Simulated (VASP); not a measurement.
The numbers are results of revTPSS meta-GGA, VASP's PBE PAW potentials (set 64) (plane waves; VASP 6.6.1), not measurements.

The input files of a VASP run:

### POSCAR
```
GaN
1.0
  0.0000000000   2.2600000000   2.2600000000
  2.2600000000   0.0000000000   2.2600000000
  2.2600000000   2.2600000000   0.0000000000
Ga N
1 1
Direct
  0.0000000000   0.0000000000   0.0000000000
  0.2500000000   0.2500000000   0.2500000000
```

INCAR:
```
SYSTEM = GaN
PREC = Accurate
ENCUT = 520
EDIFF = 1E-6
NELM = 100
ALGO = Normal
LREAL = .FALSE.
LASPH = .TRUE.
ISMEAR = 0
SIGMA = 0.05
METAGGA = RTPSS
LMIXTAU = .TRUE.
LMAXMIX = 4
LWAVE = .FALSE.
LCHARG = .FALSE.
IBRION = 2
ISIF = 3
NSW = 60
EDIFFG = -0.01
```

### KPOINTS
```
Automatic mesh
0
Gamma
9 9 9
0 0 0
```

POTCAR, in this order: Ga_d N (PBE.64 set). Program: vasp_std.

Output of the run:

**OUTCAR**
```
 ion  position               nearest neighbor table
   1  0.000  0.000  0.000-   2 1.96   2 1.96   2 1.96   2 1.96
   2  0.250  0.250  0.250-   1 1.96   1 1.96   1 1.96   1 1.96
  LATTYP: Found a face centered cubic cell.
 ALAT       =     4.5200000000
 Subroutine PRICEL returns:
 Original cell was already a primitive cell.
 Subroutine GETGRP returns: Found 24 space group operations
The static configuration has the point symmetry T_d .
The dynamic configuration has the point symmetry T_d .
 Subroutine INISYM returns: Found 24 space group operations
 Subroutine IBZKPT returns following result:
 Found     35 irreducible k-points:

 Following reciprocal coordinates:
            Coordinates               Weight
  0.000000  0.000000  0.000000      1.000000
  0.111111  0.000000  0.000000      8.000000
  0.222222  0.000000  0.000000      8.000000
  0.333333  0.000000  0.000000      8.000000
  0.444444  0.000000  0.000000      8.000000
  0.111111  0.111111  0.000000      6.000000
  0.222222  0.111111  0.000000     24.000000
  0.333333  0.111111  0.000000     24.000000
  0.444444  0.111111  0.000000     24.000000
 -0.444444  0.111111  0.000000     24.000000
 -0.333333  0.111111  0.000000     24.000000
 -0.222222  0.111111  0.000000     24.000000
 -0.111111  0.111111  0.000000     12.000000
  0.222222  0.222222  0.000000      6.000000
  0.333333  0.222222  0.000000     24.000000
  0.444444  0.222222  0.000000     24.000000
 -0.444444  0.222222  0.000000     24.000000
 -0.333333  0.222222  0.000000     24.000000
 -0.222222  0.222222  0.000000     12.000000
  0.333333  0.333333  0.000000      6.000000
  0.444444  0.333333  0.000000     24.000000
 -0.444444  0.333333  0.000000     24.000000
 -0.333333  0.333333  0.000000     12.000000
  0.444444  0.444444  0.000000      6.000000
 -0.444444  0.444444  0.000000     12.000000
  0.333333  0.222222  0.111111     24.000000
  0.444444  0.222222  0.111111     48.000000
 -0.444444  0.222222  0.111111     48.000000
  0.444444  0.333333  0.111111     24.000000
 -0.444444  0.333333  0.111111     48.000000
 -0.333333  0.333333  0.111111     48.000000
 -0.222222  0.333333  0.111111     24.000000
 -0.444444  0.444444  0.111111     24.000000
 -0.333333  0.444444  0.111111     24.000000
 -0.333333  0.444444  0.222222     24.000000
   k-points           NKPTS =     35   k-points in BZ     NKDIM =     35   number of bands    NBANDS=     13
   number of dos      NEDOS =    301   number of ions     NIONS =      2
   total plane-waves  NPLWV =  13824
   dimension x,y,z NGX =    24 NGY =   24 NGZ =   24
   dimension x,y,z NGXF=    48 NGYF=   48 NGZF=   48
   ions per type =               1   1
   PREC   = accura    normal or accurate (medium, high low for compatibility)
   ISTART =      0    job   : 0-new  1-cont  2-samecut
   ICHARG =      2    charge: 1-file 2-atom 10-const
   ISPIN  =      1    spin polarized calculation?
   LNONCOLLINEAR =      F non collinear calculations
   LSORBIT =      F    spin-orbit coupling
   INIWAV =      1    electr: 0-lowe 1-rand  2-diag
   ENCUT  =  520.0 eV  38.22 Ry    6.18 a.u.   5.94  5.94  5.94*2*pi/ulx,y,z
   NELM   =    100;   NELMIN=  2; NELMDL= -5     # of ELM steps
   EDIFF  = 0.1E-05   stopping-criterion for ELM
   LREAL  =      F    real-space projection
   NLSPLINE    = F    spline interpolate recip. space projectors
   LMAXMIX     =    4 max onsite mixed and CHGCAR
   VOSKOWN=      0    Vosko Wilk Nusair interpolation
   EDIFFG = -.1E-01   stopping-criterion for IOM
   NSW    =     60    number of steps for IOM
   NBLOCK =      1;   KBLOCK =     60    inner block; outer block
   IBRION =      2    ionic relax: 0-MD 1-quasi-New 2-CG
...
```

OSZICAR:
```
       N       E                     dE             d eps       ncg     rms          rms(c)
DAV:   1     0.949181779240E+02    0.94918E+02   -0.98799E+03   955   0.250E+03
DAV:   2     0.329014058207E-01   -0.94885E+02   -0.89696E+02  1030   0.368E+02
DAV:   3    -0.663601352318E+01   -0.66689E+01   -0.66092E+01  1030   0.898E+01
DAV:   4    -0.673719423989E+01   -0.10118E+00   -0.10108E+00  1084   0.117E+01
DAV:   5    -0.673841739927E+01   -0.12232E-02   -0.12231E-02  1034   0.122E+00    0.677E+00
DAV:   6    -0.781794537683E+01   -0.10795E+01   -0.60265E+00  1131   0.454E+01    0.387E+00
DAV:   7    -0.778623396581E+01    0.31711E-01   -0.10834E+00  1282   0.149E+01    0.144E+00
DAV:   8    -0.778877698688E+01   -0.25430E-02   -0.29837E-01   970   0.559E+00    0.784E-01
DAV:   9    -0.759068547891E+01    0.19809E+00   -0.14492E-01   910   0.560E+00    0.441E-01
DAV:  10    -0.779112690530E+01   -0.20044E+00   -0.99490E-02   910   0.433E+00    0.293E-01
DAV:  11    -0.779177472741E+01   -0.64782E-03   -0.31164E-03  1110   0.703E-01    0.214E-01
DAV:  12    -0.779400785047E+01   -0.22331E-02   -0.10764E-03   910   0.411E-01    0.135E-01
DAV:  13    -0.779520715601E+01   -0.11993E-02   -0.18793E-03   955   0.523E-01    0.308E-02
DAV:  14    -0.779516965595E+01    0.37500E-04   -0.53928E-05  1025   0.924E-02    0.166E-02
DAV:  15    -0.779520719422E+01   -0.37538E-04   -0.45089E-05   930   0.103E-01    0.387E-03
DAV:  16    -0.779522648724E+01   -0.19293E-04   -0.45079E-06   910   0.350E-02    0.451E-03
DAV:  17    -0.779522410026E+01    0.23870E-05   -0.30927E-06   922   0.256E-02    0.247E-03
DAV:  18    -0.779522900169E+01   -0.49014E-05   -0.12568E-06   660   0.160E-02    0.179E-03
DAV:  19    -0.779522768951E+01    0.13122E-05   -0.13415E-07   480   0.830E-03    0.692E-04
DAV:  20    -0.779522814062E+01   -0.45110E-06   -0.19974E-08   475   0.229E-03
   1 F= -.77952281E+01 E0= -.77952281E+01  d E =-.779523E+01
       N       E                     dE             d eps       ncg     rms          rms(c)
DAV:   1    -0.779554199219E+01   -0.31430E-03   -0.47756E-03  1065   0.196E+00    0.115E-01
DAV:   2    -0.779529151682E+01    0.25048E-03   -0.42046E-04  1120   0.733E-01    0.531E-02
DAV:   3    -0.779523017907E+01    0.61338E-04   -0.95344E-05  1095   0.331E-01    0.116E-02
DAV:   4    -0.779521795445E+01    0.12225E-04   -0.27051E-05   949   0.734E-02    0.233E-03
DAV:   5    -0.779522858771E+01   -0.10633E-04   -0.69299E-06   910   0.391E-02    0.154E-03
DAV:   6    -0.779522802327E+01    0.56444E-06   -0.27208E-07   485   0.927E-03
   2 F= -.77952280E+01 E0= -.77952280E+01  d E =0.117343E-06
       N       E                     dE             d eps       ncg     rms          rms(c)
DAV:   1    -0.779530625495E+01   -0.77667E-04   -0.10515E-03  1065   0.920E-01    0.537E-02
DAV:   2    -0.779525472793E+01    0.51527E-04   -0.92289E-05  1115   0.343E-01    0.249E-02
DAV:   3    -0.779523794530E+01    0.16783E-04   -0.21389E-05  1095   0.157E-01    0.537E-03
DAV:   4    -0.779523582903E+01    0.21163E-05   -0.58231E-06   920   0.340E-02    0.118E-03
DAV:   5    -0.779523618966E+01   -0.36063E-06   -0.12642E-06   640   0.159E-02
   3 F= -.77952362E+01 E0= -.77952362E+01  d E =-.804905E-05
```

### OUTCAR
```
------------------------ aborting loop because EDIFF is reached ----------------------------------------
  FORCE on cell =-STRESS in cart. coord.  units (eV):
  Direction    XX          YY          ZZ          XY          YZ          ZX
  --------------------------------------------------------------------------------------
  Total        0.0077103      0.0077103      0.0077103      0.0000000      0.0000000      0.0000000
  in kB        0.5355372      0.5355372      0.5355372      0.0000000      0.0000000      0.0000000
  external PRESSURE =       0.5355372 kB  Pullay stress =       0.0000000 kB
  volume of cell :       23.07
      direct lattice vectors                 reciprocal lattice vectors
     0.000000000  2.259368055  2.259368055    -0.221300819  0.221300819  0.221300819
     2.259368055  0.000000000  2.259368055     0.221300819 -0.221300819  0.221300819
     2.259368055  2.259368055  0.000000000     0.221300819  0.221300819 -0.221300819
  FREE ENERGIE OF THE ION-ELECTRON SYSTEM (eV)
  ---------------------------------------------------
  free  energy   TOTEN  =        -7.7952361897 eV

  energy  without entropy=       -7.7952361897  energy(sigma->0) =       -7.79523619

 reached required accuracy - stopping structural energy minimisation
```
(Selected blocks of OUTCAR.)

CONTCAR:
```
GaN
   1.00000000000000
     0.0000000000000000    2.2593680548892481    2.2593680548892481
     2.2593680548892481    0.0000000000000000    2.2593680548892481
     2.2593680548892481    2.2593680548892481    0.0000000000000000
  Ga              N
     1     1
Direct
     0.0000000000000000    0.0000000000000000    0.0000000000000000
     0.2500000000000000    0.2500000000000000    0.2500000000000000
```

The compound is GaN in the zinc blende structure, a metastable form; wurtzite is the usual one. This run relaxes it. Symmetry was kept, so distortions that lower it aren't found.
